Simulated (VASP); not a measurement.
These are r2SCAN meta-GGA, VASP's PBE PAW potentials (set 64) (plane waves; VASP 6.6.1) values and carry that method's errors.

VASP input:

### KPOINTS
```
Regular mesh
0
Gamma
 16 16 16
```

**POSCAR**
```
NbN
1
   -0.0000000000     2.2052679938     2.2052679938
    2.2052679938    -0.0000000000     2.2052679938
    2.2052679938     2.2052679938     0.0000000000
Nb N
1 1
Direct
  0.0000000000   0.0000000000   0.0000000000
  0.5000000000   0.5000000000   0.5000000000
```

**KPOINTS_OPT**
```
k-points along high-symmetry lines
10
Line-mode
Reciprocal
  0.000000   0.000000   0.000000 ! GAMMA
  0.500000   0.000000   0.500000 ! X

  0.500000   0.000000   0.500000 ! X
  0.625000   0.250000   0.625000 ! U

  0.375000   0.375000   0.750000 ! K
  0.000000   0.000000   0.000000 ! GAMMA

  0.000000   0.000000   0.000000 ! GAMMA
  0.500000   0.500000   0.500000 ! L

  0.500000   0.500000   0.500000 ! L
  0.500000   0.250000   0.750000 ! W

  0.500000   0.250000   0.750000 ! W
  0.500000   0.000000   0.500000 ! X
```

INCAR:
```
ALGO = Normal
EDIFF = 1E-7
ENCUT = 520
ISIF = 2
ISMEAR = -5
LASPH = .TRUE.
LCHARG = .FALSE.
LMAXMIX = 4
LMIXTAU = .TRUE.
LORBIT = 11
LREAL = .FALSE.
LWAVE = .FALSE.
METAGGA = R2SCAN
NEDOS = 601
NELM = 100
PREC = Accurate
SYSTEM = NbN
```

POTCAR, in this order: Nb_sv N (PBE.64 set). Program: vasp_std.

The resulting files:

**OSZICAR**
```
       N       E                     dE             d eps       ncg     rms          rms(c)
DAV:   1     0.153445469948E+03    0.15345E+03   -0.10636E+04  3778   0.149E+03
DAV:   2    -0.364383133787E+02   -0.18988E+03   -0.18405E+03  4490   0.518E+02
DAV:   3    -0.465386009753E+02   -0.10100E+02   -0.98849E+01  5366   0.102E+02
DAV:   4    -0.471647991625E+02   -0.62620E+00   -0.62318E+00  5795   0.246E+01
DAV:   5    -0.471880545064E+02   -0.23255E-01   -0.23201E-01  5604   0.365E+00    0.139E+01
DAV:   6    -0.354678431882E+02    0.11720E+02   -0.12447E+01  6281   0.459E+01    0.315E+00
DAV:   7    -0.363060398154E+02   -0.83820E+00   -0.59350E-01  4570   0.976E+00    0.211E+00
DAV:   8    -0.360770018039E+02    0.22904E+00   -0.39745E-01  4727   0.706E+00    0.985E-01
DAV:   9    -0.362607434833E+02   -0.18374E+00   -0.12120E-01  4040   0.382E+00    0.807E-01
DAV:  10    -0.362558145286E+02    0.49290E-02   -0.17371E-02  5099   0.119E+00    0.490E-01
DAV:  11    -0.362554590121E+02    0.35552E-03   -0.11278E-02  5045   0.949E-01    0.967E-02
DAV:  12    -0.362553866166E+02    0.72395E-04   -0.37316E-03  5558   0.626E-01    0.545E-02
DAV:  13    -0.362554505649E+02   -0.63948E-04   -0.45022E-04  5355   0.189E-01    0.548E-02
DAV:  14    -0.362556028369E+02   -0.15227E-03   -0.17455E-04  4690   0.138E-01    0.141E-02
DAV:  15    -0.362554952784E+02    0.10756E-03   -0.12131E-04  4798   0.123E-01    0.700E-03
DAV:  16    -0.362555067106E+02   -0.11432E-04   -0.18051E-05  6563   0.362E-02    0.576E-03
DAV:  17    -0.362555064944E+02    0.21624E-06   -0.29515E-07  3966   0.477E-03    0.542E-03
DAV:  18    -0.362555053677E+02    0.11267E-05   -0.43509E-07  4197   0.806E-03    0.116E-03
DAV:  19    -0.362555046523E+02    0.71538E-06   -0.39776E-07  4430   0.577E-03    0.289E-03
DAV:  20    -0.362555049838E+02   -0.33146E-06   -0.23568E-08  1970   0.208E-03    0.281E-03
DAV:  21    -0.362555050279E+02   -0.44127E-07   -0.71631E-09  1980   0.131E-03
   1 F= -.36255505E+02 E0= -.36255505E+02  d E =0.000000E+00
       N       E                     dE             ncg
```

File OUTCAR:
```
------------------------ aborting loop because EDIFF is reached ----------------------------------------
  FORCE on cell =-STRESS in cart. coord.  units (eV):
  Direction    XX          YY          ZZ          XY          YZ          ZX
  --------------------------------------------------------------------------------------
  Total        0.0092129      0.0092129      0.0092129      0.0000000     -0.0000000     -0.0000000
  in kB        0.6881691      0.6881691      0.6881691      0.0000000     -0.0000000     -0.0000000
  external PRESSURE =       0.6881691 kB  Pullay stress =       0.0000000 kB
  volume of cell :       21.45
      direct lattice vectors                 reciprocal lattice vectors
     0.000000000  2.205267994  2.205267994    -0.226729813  0.226729813  0.226729813
     2.205267994  0.000000000  2.205267994     0.226729813 -0.226729813  0.226729813
     2.205267994  2.205267994  0.000000000     0.226729813  0.226729813 -0.226729813
 POSITION                                       TOTAL-FORCE (eV/Angst)
 -----------------------------------------------------------------------------------
      0.00000      0.00000      0.00000        -0.000000      0.000000      0.000000
      2.20527      2.20527      2.20527         0.000000     -0.000000     -0.000000
 -----------------------------------------------------------------------------------
    total drift:                                0.000000     -0.000000     -0.000000
  FREE ENERGIE OF THE ION-ELECTRON SYSTEM (eV)
  ---------------------------------------------------
  free  energy   TOTEN  =       -36.2555050279 eV

  energy  without entropy=      -36.2555050279  energy(sigma->0) =      -36.25550503

 total charge

# of ion       s       p       d       tot
------------------------------------------
    1        2.145   6.050   2.414  10.610
    2        1.250   2.535   0.000   3.785
--------------------------------------------------
tot          3.395   8.585   2.414  14.395
```
(Selected blocks of OUTCAR.)

OUTCAR:
```
 val. band max:       14.0721189863   @ k =   0.3125   0.0000   0.0000

 cond. band min:      13.8294400671   @ k =  -0.2500   0.5000   0.2500


 Fermi energy:        13.9386151488

 k-point     1 :       0.0000    0.0000    0.0000
  band No.  band energies     occupation
      1     -44.4165      2.00000
      2     -19.3568      2.00000
      3     -19.3568      2.00000
      4     -19.3568      2.00000
      5      -4.7168      2.00000
      6      10.3332      2.00000
      7      10.3332      2.00000
      8      10.3332      2.00000
      9      11.9063      2.00000
     10      11.9063      2.00000
     11      11.9063      2.00000
     12      13.8799      0.31504
     13      13.8799      0.03716

 k-point     2 :       0.0625    0.0000    0.0000
  band No.  band energies     occupation
      1     -44.4114      2.00000
      2     -19.4007      2.00000
      3     -19.3602      2.00000
      4     -19.3602      2.00000
      5      -4.6317      2.00000
      6       9.8716      2.00000
      7       9.9801      2.00000
      8       9.9801      2.00000
      9      12.0539      2.00000
     10      12.0539      2.00000
     11      12.1544      2.00000
     12      14.2794     -0.04077
     13      14.2794      0.00015

 k-point     3 :       0.1250    0.0000    0.0000
  band No.  band energies     occupation
      1     -44.3968      2.00000
      2     -19.5240      2.00000
      3     -19.3701      2.00000
      4     -19.3701      2.00000
      5      -4.3876      2.00000
      6       8.9315      2.00000
      7       9.2641      2.00000
      8       9.2641      2.00000
      9      12.3877      2.00000
     10      12.3877      2.00000
     11      12.5567      2.00000
     12      15.2310      0.00000
     13      15.2310      0.00000

 k-point     4 :       0.1875    0.0000    0.0000
  band No.  band energies     occupation
      1     -44.3748      2.00000
      2     -19.7038      2.00000
      3     -19.3847      2.00000
...
```

For a metal the tetrahedron method with Blöchl corrections gives inexact stress and forces.

The structure was generated: NbN was put into the rock salt type (Fm-3m), which need not be its known phase. It was relaxed first, which changed the volume by -34 %. VASP warned that the highest band is occupied, so more bands are needed.
